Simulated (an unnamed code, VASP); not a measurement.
## WS2 (2H-WS2 monolayer) in two plane-wave programs

Aim: how closely do two programs agree when they are given the same cell, functional and k mesh? The cell is taken from a series of runs on this material, whose earlier steps may have relaxed, scaled, displaced or heated it; both programs get it as it stands.

Calculated with the unnamed code; plane waves, with VASP 6.6.1 beside it; PBE with D3(BJ).

## (1) Starting point

The cell holds 3 atoms: 2 S and 1 W. Cell: a = 3.160 Å, b = 3.160 Å, c = 21.152 Å, α = 90.0°, β = 90.0°, γ = 120.0°. Vacuum lies along c.

## (2) the unnamed code: single point, PBE with D3(BJ)

The unnamed code runs on its PAW soft_1 files.

With cell and atoms fixed, the geometry can't cause a difference; cores, projectors, grids and the points listed under the comparison can.

input.yaml reads:

```yaml
crystal:
  lattice:
    - [3.159505246, 0.0, 0.0]
    - [-1.579752623, 2.7362118064, 0.0]
    - [0.0, 0.0, 21.1521481195]
  atoms:
    - { symbol: S, position: [0.3333333333, 0.6666666667, 0.4254886997] }
    - { symbol: W, position: [0.0, 0.0, 0.5] }
    - { symbol: S, position: [0.3333333333, 0.6666666667, 0.5745113003] }
kpoints:
  mp_grid: { grid: [18, 18, 1] }
  band_path:
    path: [[0, 0, 0], [0.5, 0, 0], [0.33333333, 0.33333333, 0], [0, 0, 0]]
    npoints: 16
hamiltonian:
  xc: pbe
  dispersion: d3bj
  pseudopotentials: { kind: paw, paw: { folder: soft_1 } }
scf:
  occupations: { method: fermi_dirac, width: 0.02585 }
  convergence: { dr2_threshold: 1.0e-10 }
efield:
  axis: 3
  dipole_correction: true
  ramp_position: 0.97
  ramp_width: 0.06
  amplitude: 0
output:
  dos: { projected: true, e_range: [-6, 5] }
  write_potential: true
  write_density: true
  volumetric_format: npy
  elf: true
```

Started as:

```bash
dft run input.yaml --threads 2 --pin off --max-ram 3072MiB --backend cpu --events-out ev --progress --plain --runs-dir out
```

Numbers of over 12 decimals in the logs are rounded to 6 here.

Output:

```text
Engine: dft, aarch64-unknown-linux-gnu
Pseudopotentials: kind: paw
Pseudopotential: S, paw, valence charge 6, recommended cutoff 420 eV (normal), soft_1/S.paw
Pseudopotential: W, paw, valence charge 14, recommended cutoff 420 eV (normal), soft_1/W.paw
Functional definition: PBE
  parameter kappa = 0.804
  parameter beta = 0.066725
  exchange = pbe_x(kappa = kappa, mu = beta*pi^2/3)
  correlation = pbe_c(beta = beta)
Crystal: 3 atoms, lattice volume = 182.862 Å³
Basis set: ecut = 420 eV, 3515 PW (Γ)
Bands: 17, of which v1, the nominal top of the filled ones, is band 13 counted from 1 (12 counted from 0)
Symmetry: 6 space group operations
k-points: 37 of 324 (time reversal used)
Non-local potential: S, projectors of the file, l = 0: 2, l = 1: 2, l = 2: 1
Non-local potential: W, projectors of the file, l = 0: 3, l = 1: 2, l = 2: 2, l = 3: 1
PAW form: soft (Blöchl's): semilocal exchange-correlation on the pseudo side does not see the compensation charge
PAW one-centre angular grid: S, 110 points (default); XC on 64 Gauss nodes
PAW one-centre angular grid: W, 590 points (default); XC on 64 Gauss nodes
Initial density: superposition of atomic densities (neutral atoms: chi_scale 0, normalization atom)
Initial wavefunctions: pseudopotential atomic-orbital guess
Functional: x = pbe(κ = 0.804, μ = 0.219515), c = pbe(β = 0.066725)
SCF iter   1: F=—  HF=-12193.876725 eV  |F-HF|=—  |Δ(HF+E_count)|=         —  Δρ=2.56e-2  dr2=1.37e0  ethr=3.10e-3  p=0.000 e·Å  D=2.14e-14 V/Å  ΔV_dip=-0.00 eV  dr2_dipole=7.18e-9  V_vac-E_F(+/−)=5.79/5.79 eV  ⟨swp⟩=11.9  Hψ=5471  notcnv=0
efield: sawtooth ramp at fractional position 0.9700 (set: `efield.ramp_position`, or a place that a band, a saddle search or an elastic batch's reference lends), width 0.0600; the density the first Hamiltonian is built on has a dipole p = 0.000 e·Å; the dipole correction subtracts the counter field D = 2.14e-14 V/Å, which shifts the + side's vacuum level by -0.00 eV against the − side's; the planar-averaged density in the ramp window peaks in size at 6.2e-7 e/Å³
preconditioner: auto → none  [insulator: Δε(μ)=1.923 eV  Ē_g=9.089 eV  σ=0.026 eV  W_gap=1.00  n_scr=12 (ndim 8)  ℏωp=11.7 eV  f_vac=0.671  D(μ)=0.00/eV (n_scr^D=0)  ε∞_Penn≈2.6]
SCF iter   2: F=—  HF=-12193.501360 eV  |F-HF|=—  |Δ(HF+E_count)|=   3.75e-1  Δρ=1.13e-2  dr2=2.68e-1  ethr=3.10e-3  p=-0.000 e·Å  D=-5.96e-5 V/Å  ΔV_dip=0.00 eV  dr2_dipole=2.53e-7  V_vac-E_F(+/−)=5.01/5.00 eV  ⟨swp⟩=3.9  Hψ=1893  notcnv=0
SCF iter   3: F=—  HF=-12193.528530 eV  |F-HF|=—  |Δ(HF+E_count)|=   2.72e-2  Δρ=9.40e-3  dr2=4.61e-1  ethr=1.03e-3  p=0.000 e·Å  D=2.45e-4 V/Å  ΔV_dip=-0.01 eV  dr2_dipole=3.03e-6  V_vac-E_F(+/−)=4.26/4.26 eV  ⟨swp⟩=3.1  Hψ=1214  notcnv=0
SCF iter   4: F=—  HF=-12193.459781 eV  |F-HF|=—  |Δ(HF+E_count)|=   6.87e-2  Δρ=4.19e-3  dr2=2.35e-2  ethr=1.03e-3  p=-0.000 e·Å  D=-2.27e-4 V/Å  ΔV_dip=0.00 eV  dr2_dipole=2.96e-6  V_vac-E_F(+/−)=4.83/4.83 eV  ⟨swp⟩=3.1  Hψ=1288  notcnv=0
SCF iter   5: F=—  HF=-12193.456792 eV  |F-HF|=—  |Δ(HF+E_count)|=   2.99e-3  Δρ=5.98e-4  dr2=8.79e-4  ethr=9.05e-5  p=0.001 e·Å  D=1.39e-3 V/Å  ΔV_dip=-0.03 eV  dr2_dipole=1.09e-4  V_vac-E_F(+/−)=4.74/4.77 eV  ⟨swp⟩=2.1  Hψ=1008  notcnv=0
SCF iter   6: F=—  HF=-12193.457106 eV  |F-HF|=—  |Δ(HF+E_count)|=   3.14e-4  Δρ=4.62e-4  dr2=3.43e-3  ethr=3.38e-6  p=-0.004 e·Å  D=-3.93e-3 V/Å  ΔV_dip=0.08 eV  dr2_dipole=8.60e-4  V_vac-E_F(+/−)=4.77/4.69 eV  ⟨swp⟩=3.1  Hψ=1281  notcnv=0
SCF iter   7: F=—  HF=-12193.456718 eV  |F-HF|=—  |Δ(HF+E_count)|=   3.87e-4  Δρ=9.12e-5  dr2=2.33e-5  ethr=3.38e-6  p=-0.000 e·Å  D=-3.05e-5 V/Å  ΔV_dip=0.00 eV  dr2_dipole=2.36e-7  V_vac-E_F(+/−)=4.72/4.72 eV  ⟨swp⟩=2.0  Hψ=783  notcnv=0
SCF iter   8: F=—  HF=-12193.456717 eV  |F-HF|=—  |Δ(HF+E_count)|=   1.26e-6  Δρ=2.90e-5  dr2=1.46e-6  ethr=8.97e-8  p=0.000 e·Å  D=1.82e-5 V/Å  ΔV_dip=-0.00 eV  dr2_dipole=3.19e-8  V_vac-E_F(+/−)=4.72/4.72 eV  ⟨swp⟩=2.9  Hψ=1230  notcnv=0
SCF iter   9: F=—  HF=-12193.456701 eV  |F-HF|=—  |Δ(HF+E_count)|=   1.57e-5  Δρ=7.57e-6  dr2=1.30e-7  ethr=5.61e-9  p=-0.000 e·Å  D=-1.05e-5 V/Å  ΔV_dip=0.00 eV  dr2_dipole=7.93e-9  V_vac-E_F(+/−)=4.73/4.73 eV  ⟨swp⟩=2.8  Hψ=1187  notcnv=0
SCF iter  10: F=—  HF=-12193.456701 eV  |F-HF|=—  |Δ(HF+E_count)|=   1.25e-8  Δρ=1.60e-6  dr2=3.05e-9  ethr=5.00e-10  p=-0.000 e·Å  D=-1.42e-6 V/Å  ΔV_dip=0.00 eV  dr2_dipole=8.30e-11  V_vac-E_F(+/−)=4.73/4.73 eV  ⟨swp⟩=2.4  Hψ=991  notcnv=0
SCF iter  11: F=—  HF=-12193.456701 eV  |F-HF|=—  |Δ(HF+E_count)|=  4.73e-10  Δρ=2.95e-7  dr2=1.85e-10  ethr=1.17e-11  p=0.000 e·Å  D=8.79e-7 V/Å  ΔV_dip=-0.00 eV  dr2_dipole=3.03e-15  V_vac-E_F(+/−)=4.73/4.73 eV  ⟨swp⟩=3.3  Hψ=1358  notcnv=0
SCF iter  12: F=-12193.456701 eV  HF=-12193.456701 eV  |F-HF|=1.82e-12  |Δ(HF+E_count)|=  3.64e-12  Δρ=1.05e-7  dr2=1.31e-11  ethr=1.00e-12  p=-0.000 e·Å  D=-2.83e-7 V/Å  ΔV_dip=0.00 eV  dr2_dipole=7.11e-13  V_vac-E_F(+/−)=4.73/4.73 eV  ⟨swp⟩=4.6  Hψ=2130  notcnv=0
SCF 1 converged in 12 iterations: F = -12193.456701 eV  dr2 = 1.31e-11
  greatest PAW one-centre occupation: 0.999 electrons in one spin orbital (limit 2), on the W atom at site 1 (counted from 0), in its partial waves of l = 0
NSCF: frozen V_eff on 49 k-points
efield: sawtooth ramp at fractional position 0.9700 (kept from the solve that this one continues, or follows in the run), width 0.0600; the density the first Hamiltonian is built on has a dipole p = -0.000 e·Å; the dipole correction subtracts the counter field D = -2.83e-7 V/Å, which shifts the + side's vacuum level by +0.00 eV against the − side's; the planar-averaged density in the ramp window peaks in size at 5.7e-7 e/Å³
WARN: The output density's exchange-correlation potential varies sharply where the density is thin. Do not read a vacuum level from v_tot or v_xc, or from such a field of the output density. On a cell that repeats whose density bears no net charge and no dipole along the vacuum's axis use v_es (v_loc + v_h of the components); under efield.dipole_correction with no amplitude use v_es + v_field, which holds any externa [...]
SCF converged after 12 iterations
Free energy (F): -12193.456701 eV
Harris-Foulkes:  -12193.456701 eV  (|F-HF|=1.82e-12)
Internal energy: -12193.456701 eV  (E = F + TS)
E sigma→0 (E₀):  -12193.456701 eV
Fermi energy:    0.141812 eV
Dipole field:    D = 0.000001 V/Å  (p = 0.000001 e·Å, saw-weighted, corrected)
Work function:   Φ+ = 4.7265 eV   Φ− = 4.7266 eV
Levels:          The Fermi level and band energies are counted from a zero that moves with the ramp; work functions are not
--- Per-component energies (eV) ---
  E_band       = -495.509546
  E_kinetic    = 634.173718
  E_local      = -17195.531119  (includes V_loc(G=0)·N_el)
  E_nonlocal   = 43.789047
  E_hartree    = 8300.315429
  E_xc         = -445.882757
  E_vxc        = -397.325031  (∫ρ·V_xc dr)
  E_paw        = -9794.688240  (= ΣΔE_a)
  E_vpaw       = -181.247351  (= ΣTr[D̂ρ^β])
  E_aug_tail   = 0.000155  (compensation charges beyond the density's cutoff)
  E_efield     = 0.000000  (sawtooth field / dipole correction)
  E_vefield    = 0.000000  (∫n·V_field dr)
  E_ewald      = 6265.297770
  E_disp       = -0.930704  (pairwise vdW)
  E_smearing   = -0.000000  (= −TS)
  E_closure    = -0.000000  (closes the sum)
  Σ components = -12193.456701   (vs F -12193.456701, Δ=0.00e0)
--- Band table (eV; the first three rows and the last of 37) ---
  k-point 0: bands = [... 9 lower, -3.0113, -2.3845, -2.3845, -0.9491, 2.1230, 2.1230, 2.2546, 2.2546]
  k-point 1: bands = [... 9 lower, -3.2024, -2.4700, -2.2845, -0.9686, 2.0673, 2.1074, 2.2062, 2.2233]
  k-point 2: bands = [... 9 lower, -3.4301, -2.6963, -2.1912, -1.0491, 1.7941, 1.9889, 2.0809, 2.4870]
  k-point 36: bands = [... 9 lower, -4.7134, -4.1056, -3.2472, -0.8167, 1.1037, 2.4773, 3.2563, 4.8249]
```

Run time: 8.7 s. Hardware: 2 threads of Arm Neoverse V2, shared host; peak memory 0.45 GiB.

## (3) VASP: single point, PBE with D3(BJ)

The same cell, functional, mesh and smearing now go to VASP, with its own data sets.

Lines of VASP's logs that name or quote its potential files are left out.

INCAR reads:

```
SYSTEM = WS2
PREC = Accurate
ENCUT = 520
EDIFF = 1E-06
NELM = 120
ISMEAR = -1
SIGMA = 0.02585
LREAL = .FALSE.
ALGO = Normal
GGA = PE
IVDW = 12
NBANDS = 15
LASPH = .TRUE.
LORBIT = 11
LWAVE = .FALSE.
LCHARG = .FALSE.
ISIF = 2
LDIPOL = .TRUE.
IDIPOL = 3
DIPOL = 0.5 0.5 0.5
LVHAR = .TRUE.
GGA_COMPAT = .FALSE.
EFERMI = MIDGAP
NELMDL = -8
```

POSCAR reads:

```
WS2
1.0
    3.1595052460      0.0000000000      0.0000000000
   -1.5797526230      2.7362118064      0.0000000000
    0.0000000000      0.0000000000     21.1521481195
S W
2 1
Direct
    0.3333333333      0.6666666667      0.4254886997
    0.3333333333      0.6666666667      0.5745113003
    0.0000000000      0.0000000000      0.5000000000
```

KPOINTS reads:

```
Automatic mesh
0
Gamma
18 18 1
0 0 0
```

The projector-augmented-wave data sets are S and W (PBE family, release 64).

Started as:

```bash
mpirun -np 1 vasp_std
```

Output:

```text
[banner, memory and clock lines left out]
running    1 mpi-ranks, on    1 nodes
 distrk:  each k-point on    1 cores,    1 groups
 distr:  one band on    1 cores,    1 groups

 POSCAR found type information on POSCAR S W
 POSCAR found :  2 types and       3 ions
 LDA part: xc-table for (Slater+PW92), standard interpolation
 POSCAR, INCAR and KPOINTS ok, starting setup
 FFT: planning ... GRIDC
 FFT: planning ... GRID_SOFT
 FFT: planning ... GRID
 WAVECAR not read
 entering main loop
       N       E                     dE             d eps       ncg     rms          rms(c)
DAV:   1     0.131115611484E+03    0.13112E+03   -0.63039E+03  1110   0.896E+02
DAV:   2    -0.105508061726E+02   -0.14167E+03   -0.13308E+03  1843   0.180E+02
DAV:   3    -0.248896024031E+02   -0.14339E+02   -0.14223E+02  1572   0.670E+01
DAV:   4    -0.251584365633E+02   -0.26883E+00   -0.26809E+00  1435   0.112E+01
DAV:   5    -0.251654887356E+02   -0.70522E-02   -0.70481E-02  1596   0.174E+00
DAV:   6    -0.251657901504E+02   -0.30141E-03   -0.30136E-03  1539   0.360E-01
DAV:   7    -0.251658010970E+02   -0.10947E-04   -0.10946E-04  1625   0.626E-02
DAV:   8    -0.251658016781E+02   -0.58112E-06   -0.58105E-06  1413   0.140E-02    0.279E+01
DAV:   9    -0.239397173846E+02    0.12261E+01   -0.34152E+00  1665   0.134E+01    0.121E+01
DAV:  10    -0.237994622770E+02    0.14026E+00   -0.11145E+00  1460   0.846E+00    0.608E+00
DAV:  11    -0.237227262951E+02    0.76736E-01   -0.16504E-01  1502   0.348E+00    0.970E-01
DAV:  12    -0.237213550283E+02    0.13713E-02   -0.27912E-02  1579   0.115E+00    0.541E-01
DAV:  13    -0.237191354149E+02    0.22196E-02   -0.78194E-03  1551   0.622E-01    0.210E-01
DAV:  14    -0.237190265181E+02    0.10890E-03   -0.65563E-04  1439   0.205E-01    0.525E-02
DAV:  15    -0.237188247967E+02    0.20172E-03   -0.17785E-04  1530   0.815E-02    0.438E-02
DAV:  16    -0.237187995151E+02    0.25282E-04   -0.13546E-04  1495   0.545E-02    0.302E-02
DAV:  17    -0.237190648848E+02   -0.26537E-03   -0.25914E-05  1243   0.303E-02    0.345E-02
DAV:  18    -0.237191837932E+02   -0.11891E-03   -0.23440E-05  1432   0.231E-02    0.441E-03
DAV:  19    -0.237192511847E+02   -0.67392E-04   -0.30006E-06  1435   0.929E-03    0.125E-02
DAV:  20    -0.237192722509E+02   -0.21066E-04   -0.44706E-07  1235   0.444E-03    0.245E-03
DAV:  21    -0.237192903145E+02   -0.18064E-04   -0.52431E-07  1194   0.262E-03    0.693E-04
DAV:  22    -0.237192946036E+02   -0.42890E-05   -0.15901E-07  1080   0.150E-03    0.878E-04
DAV:  23    -0.237192964712E+02   -0.18676E-05   -0.14549E-07  1199   0.113E-03    0.531E-04
DAV:  24    -0.237192972911E+02   -0.81988E-06   -0.21156E-08  1101   0.503E-04
   1 F= -.24649913E+02 E0= -.24649913E+02  d E =-.126554E-17
```

Parts of OUTCAR (step 3):

```text
ion  position               nearest neighbor table
   1  0.333  0.667  0.425-   3 2.41   3 2.41   3 2.41
   2  0.333  0.667  0.575-   3 2.41   3 2.41   3 2.41
   3  0.000  0.000  0.500-   1 2.41   2 2.41   1 2.41   2 2.41   1 2.41   2 2.41

  LATTYP: Found a hexagonal cell.
 ALAT       =     3.1595052460
 C/A-ratio  =     6.6947659436

 Subroutine GETGRP returns: Found 12 space group operations
 (whereof 12 operations were pure point group operations)

The static configuration has the point symmetry D_3h.

 Found     37 irreducible k-points:

   k-points           NKPTS =     37   k-points in BZ     NKDIM =     37   number of bands    NBANDS=     15

   dimension x,y,z NGX =    24 NGY =   24 NGZ =  160
   dimension x,y,z NGXF=    48 NGYF=   48 NGZF=  320

   ENCUT  =  520.0 eV  38.22 Ry    6.18 a.u.   5.87  5.87 39.33*2*pi/ulx,y,z

   NELECT =      18.0000    total number of electrons

 k-points in reciprocal lattice and weights: Automatic mesh
   0.00000000  0.00000000  0.00000000       0.003
   0.05555556  0.00000000  0.00000000       0.019
   0.11111111  0.00000000  0.00000000       0.019
   0.16666667  0.00000000  0.00000000       0.019
   0.22222222 -0.00000000  0.00000000       0.019
   0.27777778  0.00000000  0.00000000       0.019
   0.33333333 -0.00000000  0.00000000       0.019
   0.38888889  0.00000000  0.00000000       0.019
   0.44444444 -0.00000000  0.00000000       0.019
[...]
0.33333333  0.27777778  0.00000000       0.037
   0.33333333  0.33333333  0.00000000       0.006

 dipolmoment           0.000000      0.000000     -0.000000 electrons x Angstroem

 average (electrostatic) potential at core
       1 -93.8101       2 -93.8101       3 -48.0491

 E-fermi :  -1.3838

 k-point     1 :       0.0000    0.0000    0.0000
  band No.  band energies     occupation
    ...
      5      -5.1488      2.00000
      6      -4.5295      2.00000
      7      -3.8991      2.00000
      8      -3.8991      2.00000
      9      -2.4917      2.00000
     10       0.6004      0.00000
     11       0.6004      0.00000
     12       0.7278      0.00000
     13       0.7278      0.00000
     14       2.6884      0.00000
    ...

 k-point     2 :       0.0556    0.0000    0.0000
  band No.  band energies     occupation
    ...
      5      -5.0969      2.00000
      6      -4.7182      2.00000
      7      -3.9845      2.00000
      8      -3.8016      2.00000
      9      -2.5111      2.00000
     10       0.5437      0.00000
     11       0.5809      0.00000
     12       0.6793      0.00000
     13       0.6994      0.00000
     14       2.8172      0.00000
    ...

 k-point     3 :       0.1111    0.0000    0.0000
  band No.  band energies     occupation
    ...
      5      -5.0962      2.00000
      6      -4.9470      2.00000
      7      -4.2106      2.00000
      8      -3.7118      2.00000
      9      -2.5912      2.00000
     10       0.2680      0.00000
     11       0.4635      0.00000
     12       0.5534      0.00000
     13       0.9597      0.00000
     14       3.0822      0.00000
    ...

 Edisp (eV)   -0.93062

  Total      -0.25312    -0.25312    -0.21939     0.00000    -0.00000    -0.00000
  in kB      -2.21779    -2.21779    -1.92224     0.00000    -0.00000    -0.00000
  external pressure =       -2.12 kB  Pullay stress =        0.00 kB

  energy-cutoff  :      520.00
  volume of cell :      182.86
      direct lattice vectors                 reciprocal lattice vectors
     3.159505246  0.000000000  0.000000000     0.316505251  0.182734392  0.000000000
    -1.579752623  2.736211806  0.000000000     0.000000000  0.365468783  0.000000000
     0.000000000  0.000000000 21.152148120     0.000000000  0.000000000  0.047276522

 POSITION                                       TOTAL-FORCE (eV/Angst)
 -----------------------------------------------------------------------------------
     -0.00000      1.82414      9.00000         0.000000      0.000000      0.059561
     -0.00000      1.82414     12.15215         0.000000      0.000000     -0.059561
      0.00000      0.00000     10.57607        -0.000000     -0.000000      0.000000
 -----------------------------------------------------------------------------------
    total drift:                                0.000000     -0.000000     -0.000000

  FREE ENERGIE OF THE ION-ELECTRON SYSTEM (eV)
  ---------------------------------------------------
  free  energy   TOTEN  =       -24.6499133195 eV

  energy  without entropy=      -24.6499133195  energy(sigma->0) =      -24.64991332

 vacuum level on the upper side and lower side of the slab         3.323         3.323

 total charge
# of ion       s       p       d       tot
------------------------------------------
    1        1.359   2.362   0.000   3.721
    2        1.359   2.362   0.000   3.721
    3        0.565   0.715   4.247   5.527
--------------------------------------------------
tot          3.283   5.438   4.247  12.969

[... 3 further parts left out ...]
```

This run has no spin polarisation, so a moment on W, if there is one, isn't seen. The data set W keeps the semicore shell frozen, which is cheaper and a little less accurate.

## (4) Comparison

Known differences besides the potentials themselves: the data sets hold 26 valence electrons in the unnamed code (on its PAW soft_1 files) and 18 in VASP; the cutoff is 420 eV in the unnamed code and 520 eV in VASP. Total energies have different zeros and are not compared.

Compared:

```csv
quantity,unnamed code,VASP,difference
gap on the k mesh (eV),1.920,1.913,+0.008
```

A gap on the mesh is an upper bound, since the band edges may lie between its points; neither run holds spin-orbit coupling, which can move the band edges of a compound of W. Where the cell holds vacuum, a pressure given here is an average over it and none of the material.

## (5) Outcome

| Quantity | Value |
| --- | --- |
| difference in gap on the k mesh (single point, PBE with D3(BJ)) | 0.0076 eV |

What this shows: The difference in gap on the k mesh is 0.0076 eV (single point, PBE with D3(BJ)), within the 0.08 eV picked in this series as the mark of a large difference. The data sets hold unlike numbers of valence electrons (26 in the unnamed code and 18 in VASP), so part of the differences may come from the potentials. Such differences can come from data sets, numerical settings and the points named under the comparisons, not from the functional's error against experiment.

[Lines on the potential files, build, host, timing and source positions are cut from VASP's logs without a mark.]

[Logs are printed without paths, hosts, clocks, repeated set-up lines and the standing remarks that a program may print on its own settings, such as how far it seeks lower states.]

[Hosts, paths, dates, database ids (printed as entryN), source tags and the programs' standing remarks are cut or masked in the printed files.]

[VASP runs that did not converge can be left out without a line of their own.]
